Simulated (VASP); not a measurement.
Level of theory: PBE GGA, VASP's PBE PAW potentials (set 64) (plane waves; VASP).

VASP input:

**INCAR**
```
! general
SYSTEM  = Pb(211) slab
PREC    = Normal
ENCUT   = 400   ! plane-wave cut-off (eV)
LREAL   = .False.   ! projection in real space or not
LASPH   = .True.   ! aspherical one-centre terms

! electronic loop
EDIFF   = 1E-6   ! SCF stop (eV)
NELM    = 100
NELMIN  = 4
ALGO    = Normal
LMAXMIX = 4

! smearing
ISMEAR  = 1   ! Methfessel-Paxton
SIGMA   = 0.1   ! width (eV)

! functional
GGA     = PE   ! PBE

! output
LWAVE   = .False.
LCHARG  = .False.
LORBIT  = 11
LVHAR   = .True.

! other
LDIPOL  = .True.
IDIPOL  = 3
DIPOL   = 0.5 0.5 0.5
```

KPOINTS:
```
Automatic mesh
0
Gamma
4 8 1
0 0 0
```

File POSCAR:
```
Pb(211) slab
51.0109310
  0.1707616608   0.0000000000   0.0000000000
  0.0000000000   0.0697131688   0.0000000000
  0.0000000000   0.0000000000   0.4999999992
Pb
10
Cart
  0.0014726493   0.0174282922   0.1634172757
  0.0540255727   0.0522848766   0.1814612483
  0.1140799967   0.0174282922   0.1992641224
  0.1702631154   0.0522848766   0.2197934943
  0.0566882773   0.0174282922   0.2413404367
  0.1140733835   0.0522848766   0.2586595625
  0.0004985454   0.0174282922   0.2802065049
  0.0566816641   0.0522848766   0.3007358768
  0.1167360881   0.0174282922   0.3185387509
  0.1692890115   0.0522848766   0.3365827235
```

POTCAR, in this order: Pb_d (PBE.64 set). Program: vasp_std. Read from the step before: WAVECAR.

The run wrote:

**OSZICAR**
```
       N       E                     dE             d eps       ncg     rms          rms(c)
DAV:   1    -0.345448167114E+02   -0.34545E+02   -0.32333E-05  2724   0.412E-02    0.478E-03
DAV:   2    -0.345448151449E+02    0.15665E-05   -0.40390E-06  2576   0.347E-02    0.255E-03
DAV:   3    -0.345448145263E+02    0.61862E-06   -0.14717E-06  1568   0.143E-02    0.698E-04
DAV:   4    -0.345448145374E+02   -0.11129E-07   -0.40290E-07  1500   0.655E-03
   1 F= -.34544815E+02 E0= -.34545685E+02  d E =0.261122E-02
```

File OUTCAR:
```
------------------------ aborting loop because EDIFF is reached ----------------------------------------
  FORCE on cell =-STRESS in cart. coord.  units (eV):
  Direction    XX          YY          ZZ          XY          YZ          ZX
  --------------------------------------------------------------------------------------
  Total       -2.0110897     -0.6622931     -0.2787116      0.0000000      0.0000000      0.0409777
  in kB       -4.0782804     -1.3430615     -0.5651981      0.0000000      0.0000000      0.0830985
  external PRESSURE =      -1.9955133 kB  Pullay stress =       0.0000000 kB
  volume of cell :      790.07
      direct lattice vectors                 reciprocal lattice vectors
     8.710711297  0.000000000  0.000000000     0.114801187  0.000000000  0.000000000
     0.000000000  3.556133642  0.000000000     0.000000000  0.281204280  0.000000000
     0.000000000  0.000000000 25.505465460     0.000000000  0.000000000  0.039207283
 POSITION                                       TOTAL-FORCE (eV/Angst)
 -----------------------------------------------------------------------------------
      0.07512      0.88903      8.33607        -0.004856      0.000000      0.001859
      2.75589      2.66710      9.25651         0.003576      0.000000      0.012475
      5.81933      0.88903     10.16465        -0.001581      0.000000     -0.005601
      8.68528      2.66710     11.21187         0.000732      0.000000      0.003746
      2.89172      0.88903     12.31100        -0.016596      0.000000      0.000188
      5.81899      2.66710     13.19447         0.016596     -0.000000     -0.000188
      0.02543      0.88903     14.29359        -0.000732      0.000000     -0.003746
      2.89138      2.66710     15.34082         0.001581      0.000000      0.005601
      5.95482      0.88903     16.24896        -0.003576      0.000000     -0.012475
      8.63559      2.66710     17.16940         0.004856     -0.000000     -0.001859
 -----------------------------------------------------------------------------------
    total drift:                                0.000000      0.000000     -0.000000
  FREE ENERGIE OF THE ION-ELECTRON SYSTEM (eV)
  ---------------------------------------------------
  free  energy   TOTEN  =       -34.5448145374 eV

  energy  without entropy=      -34.5474257555  energy(sigma->0) =      -34.54568494

 total charge

# of ion       s       p       d       tot
------------------------------------------
    1        1.391   0.739   9.802  11.932
    2        1.393   0.734   9.803  11.931
    3        1.404   0.704   9.804  11.913
    4        1.401   0.749   9.809  11.959
    5        1.403   0.727   9.807  11.938
    6        1.403   0.727   9.807  11.938
    7        1.401   0.749   9.809  11.959
    8        1.404   0.704   9.804  11.913
    9        1.393   0.734   9.803  11.931
   10        1.391   0.739   9.802  11.932
--------------------------------------------------
tot         13.987   7.308  98.050 119.345
```
(Selected blocks of OUTCAR.)

File OUTCAR:
```
 val. band max:        0.4702428395   @ k =   0.2500   0.2500   0.0000

 cond. band min:       0.5589355594   @ k =   0.5000   0.0000   0.0000


 Fermi energy:         0.5422803800

 k-point     1 :       0.0000    0.0000    0.0000
  band No.  band energies     occupation
      1     -16.6912      2.00000
      2     -16.6516      2.00000
      3     -16.6257      2.00000
      4     -16.6053      2.00000
      5     -16.5952      2.00000
      6     -16.5919      2.00000
      7     -16.5763      2.00000
      8     -16.5728      2.00000
      9     -16.5654      2.00000
     10     -16.5607      2.00000
     11     -16.5558      2.00000
     12     -16.5496      2.00000
     13     -16.5422      2.00000
     14     -16.5408      2.00000
     15     -16.5371      2.00000
     16     -16.5363      2.00000
     17     -16.5263      2.00000
     18     -16.5261      2.00000
     19     -16.5245      2.00000
     20     -16.5173      2.00000
     21     -16.5023      2.00000
     22     -16.5003      2.00000
     23     -16.4889      2.00000
     24     -16.4879      2.00000
     25     -16.4863      2.00000
     26     -16.4826      2.00000
     27     -16.4796      2.00000
     28     -16.4583      2.00000
     29     -16.4526      2.00000
     30     -16.4395      2.00000
     31     -16.4353      2.00000
     32     -16.4259      2.00000
     33     -16.4221      2.00000
     34     -16.4114      2.00000
     35     -16.3984      2.00000
     36     -16.3971      2.00000
     37     -16.3723      2.00000
     38     -16.3632      2.00000
     39     -16.3438      2.00000
     40     -16.3432      2.00000
     41     -16.3394      2.00000
     42     -16.3384      2.00000
     43     -16.3303      2.00000
     44     -16.3129      2.00000
     45     -16.3120      2.00000
     46     -16.3115      2.00000
     47     -16.2856      2.00000
     48     -16.2720      2.00000
     49     -16.2650      2.00000
     50     -16.2549      2.00000
     51     -10.8056      2.00000
...
```

Unless said otherwise, spin-orbit coupling is left out, though it shifts the bands of the heavy elements here.

The cell is a thin slab with vacuum, built from Pb (fcc): (211) face.
